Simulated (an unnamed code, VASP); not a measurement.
# Cross-check of ScAs between VASP and the unnamed code, part 2 of 2

Aim: how closely do two programs agree when they are given the same cell, functional and k mesh? The cell is generated by rule, not measured, and may not be a known phase. The cell is taken from a series of runs on this material, whose earlier steps may have relaxed, scaled, displaced or heated it; both programs get it as it stands.

VASP 6.6.1 and the unnamed code.

So far: The starting structure; the unnamed code: relaxation of cell and atoms, PBE.

### 3. VASP: relaxation of cell and atoms, PBE

Level of this step: PBE; plane waves and PAW (Sc_sv, As); invented cell (VASP).

The same cell, functional, mesh and smearing now go to VASP, with its own data sets.

Lines of VASP's logs that name or quote its potential files are left out.

The input, INCAR:

```
SYSTEM = ScAs
PREC = Accurate
ENCUT = 500
EDIFF = 1E-07
NELM = 120
ISMEAR = 1
SIGMA = 0.2
LREAL = .FALSE.
ALGO = Normal
GGA = PE
NBANDS = 14
LASPH = .TRUE.
LORBIT = 11
LWAVE = .FALSE.
LCHARG = .FALSE.
ISIF = 3
IBRION = 2
NSW = 80
EDIFFG = -0.005
GGA_COMPAT = .FALSE.
NELMIN = 4
KPAR = 2
```

The input, POSCAR:

```
ScAs
1.0
    3.3902360000      0.0000000000      0.0000000000
    0.0000000000      3.3902360000      0.0000000000
    0.0000000000      0.0000000000      3.3902360000
Sc As
1 1
Direct
    0.0000000000      0.0000000000      0.0000000000
    0.5000000000      0.5000000000      0.5000000000
```

The input, KPOINTS:

```
Automatic mesh
0
Gamma
12 12 12
0 0 0
```

The projector-augmented-wave data sets are Sc_sv and As (PBE family, release 64).

Launch:

```sh
$ mpirun -np 2 vasp_std
```

Numbers of over 12 decimals in the logs are rounded to 6 here.

Log:

```text
[banner, memory and clock lines left out]
running    2 mpi-ranks, on    1 nodes
 distrk:  each k-point on    1 cores,    2 groups
 distr:  one band on    1 cores,    1 groups

 POSCAR found type information on POSCAR ScAs
 POSCAR found :  2 types and       2 ions
 LDA part: xc-table for (Slater+PW92), standard interpolation
 POSCAR, INCAR and KPOINTS ok, starting setup
 FFT: planning ... GRIDC
 FFT: planning ... GRID_SOFT
 FFT: planning ... GRID
 WAVECAR not read
 entering main loop
       N       E                     dE             d eps       ncg     rms          rms(c)
DAV:   1     0.105136668851E+03    0.10514E+03   -0.69282E+03  2352   0.109E+03
DAV:   2    -0.856477239850E+01   -0.11370E+03   -0.10934E+03  2358   0.326E+02
DAV:   3    -0.145441047163E+02   -0.59793E+01   -0.54379E+01  3628   0.686E+01
DAV:   4    -0.146737148741E+02   -0.12961E+00   -0.12926E+00  2704   0.838E+00
DAV:   5    -0.146763851868E+02   -0.26703E-02   -0.26698E-02  3422   0.124E+00    0.757E+00
DAV:   6    -0.127273067936E+02    0.19491E+01   -0.32981E+00  3656   0.267E+01    0.209E+00
DAV:   7    -0.127108156495E+02    0.16491E-01   -0.19154E-01  3468   0.501E+00    0.152E+00
DAV:   8    -0.127030330205E+02    0.77826E-02   -0.68082E-02  3636   0.348E+00    0.964E-01
DAV:   9    -0.126925761981E+02    0.10457E-01   -0.11764E-02  3486   0.198E+00    0.249E-01
DAV:  10    -0.126927490241E+02   -0.17283E-03   -0.81657E-04  3408   0.190E-01    0.103E-01
DAV:  11    -0.126924844785E+02    0.26455E-03   -0.75005E-04  3452   0.487E-01    0.428E-02
DAV:  12    -0.126924582775E+02    0.26201E-04   -0.63636E-05  3612   0.113E-01    0.103E-02
DAV:  13    -0.126924560145E+02    0.22630E-05   -0.73841E-06  3644   0.441E-02    0.297E-03
DAV:  14    -0.126924555754E+02    0.43905E-06   -0.64954E-07  3616   0.117E-02    0.121E-03
DAV:  15    -0.126924556163E+02   -0.40830E-07   -0.20279E-08  1218   0.283E-03
   1 F= -.12692456E+02 E0= -.12692955E+02  d E =-.126925E+02
 curvature:   0.00 expect dE= 0.000E+00 dE for cont linesearch  0.000E+00
 trial: gam= 0.00000 g(F)=  0.000E+00 g(S)=  0.275E-03 ort = 0.000E+00 (trialstep = 0.100E+01)
 search vector abs. value=  0.275E-03
 bond charge predicted
       N       E                     dE             d eps       ncg     rms          rms(c)
DAV:   1    -0.126948420135E+02   -0.23864E-02   -0.58649E-02  2678   0.348E+00    0.347E-01
DAV:   2    -0.126929638490E+02    0.18782E-02   -0.46839E-03  3140   0.128E+00    0.100E-01
DAV:   3    -0.126926097536E+02    0.35410E-03   -0.42700E-04  3570   0.202E-01    0.603E-02
DAV:   4    -0.126925235819E+02    0.86172E-04   -0.30341E-04  3552   0.209E-01    0.225E-02
DAV:   5    -0.126925210330E+02    0.25489E-05   -0.35443E-06  2448   0.192E-02    0.575E-03
DAV:   6    -0.126925201985E+02    0.83454E-06   -0.64256E-07  2732   0.832E-03    0.752E-04
DAV:   7    -0.126925203532E+02   -0.15469E-06   -0.34253E-08  1344   0.191E-03    0.410E-04
DAV:   8    -0.126925203377E+02    0.15408E-07   -0.69703E-09  1182   0.154E-03
   2 F= -.12692520E+02 E0= -.12693042E+02  d E =-.647215E-04
 trial-energy change:   -0.000065  1 .order   -0.000068   -0.000275    0.000140
 step:   0.6532(harm=  0.6637)  dis= 0.00000  next Energy=   -12.692545 (dE=-0.891E-04)
 bond charge predicted
       N       E                     dE             d eps       ncg     rms          rms(c)
DAV:   1    -0.126928214432E+02   -0.30109E-03   -0.70359E-03  2654   0.121E+00    0.120E-01
DAV:   2    -0.126925945946E+02    0.22685E-03   -0.54891E-04  3140   0.437E-01    0.345E-02
DAV:   3    -0.126925532883E+02    0.41306E-04   -0.49502E-05  3570   0.674E-02    0.208E-02
DAV:   4    -0.126925440667E+02    0.92216E-05   -0.36054E-05  3562   0.731E-02    0.791E-03
DAV:   5    -0.126925449288E+02   -0.86212E-06   -0.41841E-07  2426   0.683E-03    0.200E-03
DAV:   6    -0.126925451779E+02   -0.24906E-06   -0.56156E-08  1746   0.275E-03    0.400E-04
DAV:   7    -0.126925450883E+02    0.89541E-07   -0.17099E-08  1194   0.227E-03
   3 F= -.12692545E+02 E0= -.12693059E+02  d E =-.894721E-04
 curvature:  -0.33 expect dE=-0.376E-07 dE for cont linesearch -0.376E-07
 trial: gam=-0.01987 g(F)=  0.186E-67 g(S)=  0.113E-06 ort = 0.559E-05 (trialstep = 0.931E+00)
 search vector abs. value=  0.147E-09
 reached required accuracy - stopping structural energy minimisation
```

Parts of OUTCAR (step 3):

```text
ion  position               nearest neighbor table
   1  0.000  0.000  0.000-   2 2.94   2 2.94   2 2.94   2 2.94   2 2.94   2 2.94   2 2.94   2 2.94

  LATTYP: Found a simple cubic cell.
 ALAT       =     3.3902360000

 Subroutine GETGRP returns: Found 48 space group operations
 (whereof 48 operations were pure point group operations)

The static configuration has the point symmetry O_h .

 Found     84 irreducible k-points:

   k-points           NKPTS =     84   k-points in BZ     NKDIM =     84   number of bands    NBANDS=     14

   dimension x,y,z NGX =    28 NGY =   28 NGZ =   28
   dimension x,y,z NGXF=    56 NGYF=   56 NGZF=   56

   ENCUT  =  500.0 eV  36.75 Ry    6.06 a.u.   6.18  6.18  6.18*2*pi/ulx,y,z

   NELECT =      16.0000    total number of electrons

 k-points in reciprocal lattice and weights: Automatic mesh
   0.00000000  0.00000000  0.00000000       0.001
   0.08333333  0.00000000  0.00000000       0.003
   0.16666667  0.00000000  0.00000000       0.003
   0.25000000  0.00000000  0.00000000       0.003
   0.33333333  0.00000000  0.00000000       0.003
   0.41666667  0.00000000  0.00000000       0.003
   0.50000000  0.00000000  0.00000000       0.002
   0.08333333  0.08333333  0.00000000       0.007
   0.16666667  0.08333333  0.00000000       0.014
[...]
0.50000000  0.50000000  0.41666667       0.003
   0.50000000  0.50000000  0.50000000       0.001

 average (electrostatic) potential at core
       1 -45.6527       2 -48.3421

 E-fermi :   5.8470

 k-point     1 :       0.0000    0.0000    0.0000
  band No.  band energies     occupation
    ...
      3     -22.6552      2.00000
      4     -22.6552      2.00000
      5      -6.5210      2.00000
      6       5.1719      2.00002
      7       5.1719      2.00002
      8       6.2211     -0.02375
      9       6.2211     -0.02375
     10       6.2211     -0.02375
     11       8.2092     -0.00000
     12       8.2092     -0.00000
    ...

 k-point     2 :       0.0833    0.0000    0.0000
  band No.  band energies     occupation
    ...
      3     -22.6541      2.00000
      4     -22.6541      2.00000
      5      -6.4459      2.00000
      6       4.6060      2.00000
      7       5.2148      2.00007
      8       6.1008     -0.07035
      9       6.1008     -0.07035
     10       6.3707     -0.00134
     11       8.2202     -0.00000
     12       8.3855     -0.00000
    ...

 k-point     3 :       0.1667    0.0000    0.0000
  band No.  band energies     occupation
    ...
      5      -6.2282      2.00000
      6       3.4383      2.00000
      7       5.3369      2.00184
      8       5.8328      1.11995
      9       5.8328      1.11995
     10       6.7518     -0.00000
     11       8.2507     -0.00000
     12       8.8250     -0.00000
     13       8.8250     -0.00000
     14      11.0366      0.00000

  Total        0.0012512      0.0012512      0.0012512     -0.0000000      0.0000000     -0.0000000
  in kB        0.0512957      0.0512957      0.0512957     -0.0000000      0.0000000     -0.0000000
  external PRESSURE =       0.0512957 kB  Pullay stress =       0.0000000 kB

  energy-cutoff  :      500.00
  volume of cell :       39.08
      direct lattice vectors                 reciprocal lattice vectors
     3.393531365  0.000000000  0.000000000     0.294678284 -0.000000000  0.000000000
     0.000000000  3.393531365  0.000000000    -0.000000000  0.294678284  0.000000000
    -0.000000000 -0.000000000  3.393531365     0.000000000  0.000000000  0.294678284

 POSITION                                       TOTAL-FORCE (eV/Angst)
 -----------------------------------------------------------------------------------
      0.00000      0.00000      0.00000         0.000000      0.000000      0.000000
      1.69677      1.69677      1.69677        -0.000000     -0.000000      0.000000
 -----------------------------------------------------------------------------------
    total drift:                               -0.000000      0.000000     -0.000000

  FREE ENERGIE OF THE ION-ELECTRON SYSTEM (eV)
  ---------------------------------------------------
  free  energy   TOTEN  =       -12.6925450883 eV

  energy  without entropy=      -12.6940863062  energy(sigma->0) =      -12.69305883

 reached required accuracy - stopping structural energy minimisation

 total charge
# of ion       s       p       d       tot
------------------------------------------
    1        2.185   6.109   1.061   9.355
    2        1.237   1.543   0.028   2.808
--------------------------------------------------
tot          3.422   7.652   1.089  12.163

[... 3 further parts left out ...]
```

CONTCAR:

```
ScAs
   1.00000000000000
     3.3935313650556562    0.0000000000000000    0.0000000000000000
     0.0000000000000000    3.3935313650556562    0.0000000000000000
    -0.0000000000000000   -0.0000000000000000    3.3935313650556562
  Sc              As
     1     1
Direct
     0.0000000000000000    0.0000000000000000    0.0000000000000000
     0.5000000000000000    0.5000000000000000    0.5000000000000000
```

### 4. Comparison

Known differences besides the potentials themselves: the data sets hold 26 valence electrons in the unnamed code (on its PAW soft_1 files) and 16 in VASP; the cutoff is 420 eV in the unnamed code and 500 eV in VASP; the unnamed code adds a Pulay correction to the stress that steers its cell, VASP none. Total energies have different zeros and are not compared.

The two programs side by side:

```
                                         quantity  unnamed  VASP  difference
                                      volume (Å³)   38.97  39.08     -0.29 %
edge a after relaxation, in the typed setting (Å)   3.390  3.393     -0.10 %
```

### 5. Outcome

| Item | Value |
| --- | --- |
| difference in volume (relaxation of cell and atoms, PBE) | -0.29 % |

The difference in volume is -0.29 % (relaxation of cell and atoms, PBE), within the 1.2 % picked in this series as the mark of a large difference, as far as the stopping tolerances let one tell. The data sets hold unlike numbers of valence electrons (26 in the unnamed code and 16 in VASP), so part of the differences may come from the potentials. Such differences can come from data sets, numerical settings and the points named under the comparisons, not from the functional's error against experiment.

[Lines on the potential files, build, host, timing and source positions are cut from VASP's logs without a mark.]

[Logs are printed without paths, hosts, clocks, repeated set-up lines and the standing remarks that a program may print on its own settings, such as how far it seeks lower states.]

[Hosts, paths, dates, database ids (printed as entryN), source tags and the programs' standing remarks are cut or masked in the printed files.]

[VASP runs that did not converge can be left out without a line of their own.]
